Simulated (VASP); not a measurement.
Method: PBE GGA, VASP's PBE PAW potentials (set 64) (plane waves; VASP).

VASP input:

File KPOINTS:
```
kpoints
0
gamma
 5 6 1
```

**POSCAR**
```
Mo16H
1.0
  6.3028336772   0.0000000000   0.0000000000
  3.1514168386   4.4567767125   0.0000000000
  0.0000000000   0.0000000000  20.6914616290
Mo H
16 1
Direct
  0.7500000000   0.5000000000   0.3435310620
  0.2500000000   0.5000000000   0.3435310620
  0.7500000000   0.0000000000   0.3435394827
  0.2500000000   0.0000000000   0.3433123044
  0.0001846069   0.0000000000   0.4463647581
  0.4998153931   0.0000000000   0.4463647581
  0.0003266831   0.4993466337   0.4462968259
  0.4996733169   0.5006533663   0.4462968259
  0.7500000000   0.5000000000   0.5556993195
  0.2500000000   0.5000000000   0.5556993195
  0.7500000000   0.0000000000   0.5539103523
  0.2500000000   0.0000000000   0.5552440039
  0.9942496061   0.0000000000   0.6593270018
  0.5057503939   0.0000000000   0.6593270018
  0.9976367077   0.5047265845   0.6596077284
  0.5023632923   0.4952734155   0.6596077284
  0.2500000000   0.0000000000   0.7109714647
```

### INCAR
```
# general
SYSTEM  = Mo16H
PREC    = Normal
ENCUT   = 400   # plane-wave cut-off (eV)
LREAL   = F
LASPH   = T

# electronic loop
EDIFF   = 1E-6   # SCF stop (eV)
NELM    = 100   # most electronic steps
NELMIN  = 4
ALGO    = Normal   # blocked Davidson
LMAXMIX = 4

# smearing
ISMEAR  = 1   # Methfessel-Paxton
SIGMA   = 0.1   # width (eV)

# functional
GGA     = PE

# output
LWAVE   = F
LCHARG  = F
LORBIT  = 11   # lm-projected
LVHAR   = T

# other
LDIPOL  = T
IDIPOL  = 3
DIPOL   = 0.5 0.5 0.5
```

POTCAR, in this order: Mo H (PBE.64 set). Program: vasp_std. Read from the step before: WAVECAR.

Output

**OSZICAR**
```
       N       E                     dE             d eps       ncg     rms          rms(c)
DAV:   1    -0.169245055088E+03   -0.16925E+03   -0.31152E-03  3400   0.204E-01    0.123E-01
DAV:   2    -0.169307562911E+03   -0.62508E-01   -0.29136E-01  3466   0.203E+00    0.102E+00
DAV:   3    -0.169243335798E+03    0.64227E-01   -0.21833E-01  3696   0.187E+00    0.823E-02
DAV:   4    -0.169244112026E+03   -0.77623E-03   -0.93125E-03  2912   0.213E-01    0.198E-02
DAV:   5    -0.169244204956E+03   -0.92929E-04   -0.11323E-03  3096   0.658E-02    0.167E-02
DAV:   6    -0.169244224644E+03   -0.19688E-04   -0.25356E-04  2912   0.252E-02    0.129E-02
DAV:   7    -0.169244228102E+03   -0.34577E-05   -0.79213E-05  2400   0.127E-02    0.750E-03
DAV:   8    -0.169244229889E+03   -0.17874E-05   -0.23746E-05  1520   0.548E-03    0.621E-03
DAV:   9    -0.169244230329E+03   -0.43982E-06   -0.95324E-06  1448   0.405E-03
   1 F= -.16924423E+03 E0= -.16924513E+03  d E =0.269955E-02
```

File OUTCAR:
```
------------------------ aborting loop because EDIFF is reached ----------------------------------------
  FORCE on cell =-STRESS in cart. coord.  units (eV):
  Direction    XX          YY          ZZ          XY          YZ          ZX
  --------------------------------------------------------------------------------------
  Total      -13.2529438    -11.0936736     -0.4896773      0.0000000      0.0000000      0.0000000
  in kB      -36.5321342    -30.5800418     -1.3498100      0.0000000      0.0000000      0.0000000
  external PRESSURE =     -22.8206620 kB  Pullay stress =       0.0000000 kB
  volume of cell :      581.23
      direct lattice vectors                 reciprocal lattice vectors
     6.302833677  0.000000000  0.000000000     0.158658796 -0.112188703  0.000000000
     3.151416839  4.456776712  0.000000000     0.000000000  0.224377406  0.000000000
     0.000000000  0.000000000 20.691461629     0.000000000  0.000000000  0.048329114
 POSITION                                       TOTAL-FORCE (eV/Angst)
 -----------------------------------------------------------------------------------
      6.30283      2.22839      7.10816         0.000000     -0.000000      0.009551
      3.15142      2.22839      7.10816         0.000000      0.000000      0.009551
      4.72713      0.00000      7.10833         0.000000      0.000000      0.023868
      1.57571      0.00000      7.10363         0.000000      0.000000      0.005557
      0.00116      0.00000      9.23594        -0.007245      0.000000      0.000258
      3.15025      0.00000      9.23594         0.007245      0.000000      0.000258
      1.57571      2.22548      9.23453        -0.000000      0.001856     -0.001705
      4.72713      2.23130      9.23453         0.000000     -0.001856     -0.001705
      6.30283      2.22839     11.49823         0.000000      0.000000     -0.001567
      3.15142      2.22839     11.49823         0.000000      0.000000     -0.001567
      4.72713      0.00000     11.46121         0.000000      0.000000      0.005945
      1.57571      0.00000     11.48881         0.000000      0.000000      0.005585
      6.26659      0.00000     13.64244        -0.007676      0.000000      0.001863
      3.18766      0.00000     13.64244         0.007676      0.000000      0.001863
      7.87854      2.24945     13.64825         0.000000     -0.007742     -0.022738
      4.72713      2.20732     13.64825        -0.000000      0.007742     -0.022738
      1.57571      0.00000     14.71104        -0.000000      0.000000     -0.012279
 -----------------------------------------------------------------------------------
    total drift:                               -0.000001     -0.000002      0.004737
  FREE ENERGIE OF THE ION-ELECTRON SYSTEM (eV)
  ---------------------------------------------------
  free  energy   TOTEN  =      -169.2442303287 eV

  energy  without entropy=     -169.2469298742  energy(sigma->0) =     -169.24513018

 total charge

# of ion       s       p       d       tot
------------------------------------------
    1        0.513   0.412   4.291   5.217
    2        0.513   0.412   4.291   5.217
    3        0.512   0.412   4.290   5.214
    4        0.513   0.411   4.289   5.213
    5        0.529   0.563   4.343   5.435
    6        0.529   0.563   4.343   5.435
    7        0.528   0.561   4.341   5.430
    8        0.528   0.561   4.341   5.430
    9        0.524   0.555   4.327   5.406
   10        0.524   0.555   4.327   5.406
   11        0.524   0.563   4.343   5.431
   12        0.523   0.552   4.323   5.398
   13        0.499   0.462   4.301   5.263
   14        0.499   0.462   4.301   5.263
   15        0.505   0.414   4.271   5.190
   16        0.505   0.414   4.271   5.190
   17        0.515   0.014   0.000   0.529
--------------------------------------------------
tot          8.783   7.888  68.992  85.664
```
(Selected blocks of OUTCAR.)

The cell is a thin slab with vacuum, built from Mo (bcc): (110) face, H adsorbed on the long-bridge site. Symmetry holds the H there, so its small forces don't show that the site is stable; on Mo(110), H prefers the threefold hollow next to it.
